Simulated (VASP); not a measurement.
A convergence study with VASP on PrS (space group I4mm): a few settings are varied, all else stays as given below, so the limit is that of these other settings. The cell's lengths are 1 % over those of the tabulated start and one atom is moved, so it is off equilibrium.

```yaml
crystal:
  lattice:
    - [0.00000, 2.93263, 2.93263]
    - [2.93263, 0.00000, 2.93263]
    - [2.93263, 2.93263, 0.00000]
  atoms:
    - { symbol: Pr, position: [0.00000, 0.00000, 0.00000] }
    - { symbol: S, position: [0.48967, 0.51033, 0.51033] }
```

All values below come from PBEsol GGA, VASP's PBE PAW potentials (set 64) (plane waves; VASP 6.6.1). The last row used: ADDGRID = .TRUE., 500 eV cut-off, 12×12×12 Γ-centred mesh, first-order Methfessel-Paxton smearing of 0.10 eV, potentials Pr_3 S.

The 4f electrons are frozen in the core of the lanthanide potential, so 4f levels, which can set the real gap, and their magnetism are missing.

| setting | E (eV/atom) | pressure (GPa) | plane waves |
|---|---|---|---|
| ADDGRID = unset, ENCUT = 200, PREC = Low | -6.8450 | -8.30 | 332 |
| ADDGRID = unset, ENCUT = 200, PREC = Normal | -6.8450 | -8.32 | 332 |
| ADDGRID = .TRUE., ENCUT = 200, PREC = Normal | -6.8450 | [?] | 332 |
| ADDGRID = unset, ENCUT = 200, PREC = Accurate | -6.8435 | -8.28 | 332 |
| ADDGRID = .TRUE., ENCUT = 200, PREC = Accurate | -6.8435 | -8.28 | 332 |
| ADDGRID = unset, ENCUT = 300, PREC = Low | -6.8589 | [?] | 609 |
| ADDGRID = unset, ENCUT = 300, PREC = Normal | -6.8589 | -5.70 | 609 |
| ADDGRID = .TRUE., ENCUT = 300, PREC = Normal | -6.8589 | -5.70 | 609 |
| ADDGRID = unset, ENCUT = 300, PREC = Accurate | -6.8589 | -5.71 | 609 |
| ADDGRID = .TRUE., ENCUT = 300, PREC = Accurate | -6.8589 | -5.71 | 609 |
| ADDGRID = unset, ENCUT = 400, PREC = Low | -6.8609 | -5.55 | 941 |
| ADDGRID = unset, ENCUT = 400, PREC = Normal | -6.8608 | -5.54 | 941 |
| ADDGRID = .TRUE., ENCUT = 400, PREC = Normal | -6.8608 | -5.54 | 941 |
| ADDGRID = unset, ENCUT = 400, PREC = Accurate | -6.8608 | -5.54 | 941 |
| ADDGRID = .TRUE., ENCUT = 400, PREC = Accurate | -6.8608 | -5.54 | 941 |
| ADDGRID = unset, ENCUT = 500, PREC = Low | -6.8609 | -5.55 | 1303 |
| ADDGRID = unset, ENCUT = 500, PREC = Normal | -6.8609 | -5.55 | 1303 |
| ADDGRID = .TRUE., ENCUT = 500, PREC = Normal | -6.8609 | -5.55 | 1303 |
| ADDGRID = unset, ENCUT = 500, PREC = Accurate | -6.8609 | -5.55 | 1303 |
| ADDGRID = .TRUE., ENCUT = 500, PREC = Accurate | -6.8609 | -5.55 | 1303 |

Complete the blanks.

- ADDGRID = unset, ENCUT = 300, PREC = Low, pressure (GPa): -5.69
- ADDGRID = .TRUE., ENCUT = 200, PREC = Normal, pressure (GPa): -8.31

Left out are rungs that failed or repeat a setting and relaxations that didn't move; long series are thinned to 24 rows.

The structure comes from a computed database's PrS entry (space group no. 225); how it stands against other phases isn't given here. The cell was not relaxed at this level, it is distorted from the ideal structure. The electron count is odd and the run is not spin-polarised, which forces a metal.
